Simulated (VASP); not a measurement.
Calculation: PBE GGA, VASP's PBE PAW potentials (set 64) (plane waves; VASP).

VASP input:

POSCAR:
```
AuAl2
6.0558350
  0.0000000000   0.5000000238   0.5000000238
  0.5000000238   0.0000000000   0.5000000238
  0.5000000238   0.5000000238   0.0000000000
Al Au
2 1
Cartesian
  0.2500000119   0.2500000119   0.2376152623
  0.7500000358   0.7500000358   0.7500000358
  0.0000000000   0.0000000000   0.0000000000
```

INCAR:
```
# general
SYSTEM =AuAl2
PREC   =Accurate
ENCUT  =480   # plane-wave cut-off (eV)
LREAL  =.FALSE.   # projection in real space or not
LASPH  =.TRUE.

# electronic loop
EDIFF  =1E-7   # SCF stop (eV)
NELM   =100   # most electronic steps
ALGO   =Normal   # blocked Davidson
LMAXMIX=6

# smearing
ISMEAR =1   # Methfessel-Paxton
SIGMA  =0.1

# functional
GGA    =PE   # PBE

# ions
ISIF   =2   # forces and stress, cell fixed

# output
LWAVE  =.FALSE.
LCHARG =.FALSE.
```

### KPOINTS
```
Regular mesh
0
Gamma
  8 8 8
```

POTCAR, in this order: Al Au (PBE.64 set). Program: vasp_std.

Output

**OSZICAR**
```
       N       E                     dE             d eps       ncg     rms          rms(c)
DAV:   1     0.586205809297E+02    0.58621E+02   -0.67690E+03  2320   0.110E+03
DAV:   2    -0.112749773664E+02   -0.69896E+02   -0.64419E+02  2596   0.197E+02
DAV:   3    -0.132407193249E+02   -0.19657E+01   -0.19254E+01  2872   0.323E+01
DAV:   4    -0.132577712960E+02   -0.17052E-01   -0.17029E-01  2692   0.354E+00
DAV:   5    -0.132580287601E+02   -0.25746E-03   -0.25745E-03  2912   0.466E-01    0.881E+00
DAV:   6    -0.121172967430E+02    0.11407E+01   -0.63961E+00  2592   0.283E+01    0.410E+00
DAV:   7    -0.120438389508E+02    0.73458E-01   -0.30006E-01  2404   0.650E+00    0.185E+00
DAV:   8    -0.120167185827E+02    0.27120E-01   -0.27917E-02  2684   0.129E+00    0.410E-01
DAV:   9    -0.120155367036E+02    0.11819E-02   -0.39945E-03  2600   0.757E-01    0.188E-01
DAV:  10    -0.120156824937E+02   -0.14579E-03   -0.27586E-04  2484   0.136E-01    0.354E-02
DAV:  11    -0.120156780595E+02    0.44342E-05   -0.11047E-05  2772   0.292E-02    0.124E-02
DAV:  12    -0.120156802323E+02   -0.21728E-05   -0.43842E-06  2456   0.148E-02    0.360E-03
DAV:  13    -0.120156803117E+02   -0.79440E-07   -0.42334E-07  2780   0.669E-03
   1 F= -.12015680E+02 E0= -.12015556E+02  d E =-.373438E-03
```

OUTCAR:
```
------------------------ aborting loop because EDIFF is reached ----------------------------------------
  FORCE on cell =-STRESS in cart. coord.  units (eV):
  Direction    XX          YY          ZZ          XY          YZ          ZX
  --------------------------------------------------------------------------------------
  Total        0.0514311      0.0514311      0.0307505      0.4878378      0.0000000      0.0000000
  in kB        1.4841386      1.4841386      0.8873606     14.0774470      0.0000000      0.0000000
  external PRESSURE =       1.2852126 kB  Pullay stress =       0.0000000 kB
  volume of cell :       55.52
      direct lattice vectors                 reciprocal lattice vectors
     0.000000000  3.027917644  3.027917644    -0.165129987  0.165129987  0.165129987
     3.027917644  0.000000000  3.027917644     0.165129987 -0.165129987  0.165129987
     3.027917644  3.027917644  0.000000000     0.165129987  0.165129987 -0.165129987
 POSITION                                       TOTAL-FORCE (eV/Angst)
 -----------------------------------------------------------------------------------
      1.51396      1.51396      1.43896         0.000000      0.000000      0.324868
      4.54188      4.54188      4.54188         0.000000      0.000000     -0.046885
      0.00000      0.00000      0.00000         0.000000      0.000000     -0.277983
 -----------------------------------------------------------------------------------
    total drift:                                0.000000      0.000000      0.000099
  FREE ENERGIE OF THE ION-ELECTRON SYSTEM (eV)
  ---------------------------------------------------
  free  energy   TOTEN  =       -12.0156803117 eV

  energy  without entropy=      -12.0153068739  energy(sigma->0) =      -12.01555583
```
(Selected blocks of OUTCAR.)

The compound is AuAl2 in the fluorite structure. This cell was strained or had an atom moved on purpose. The electron count is odd and the run is not spin-polarised, which forces a metal.
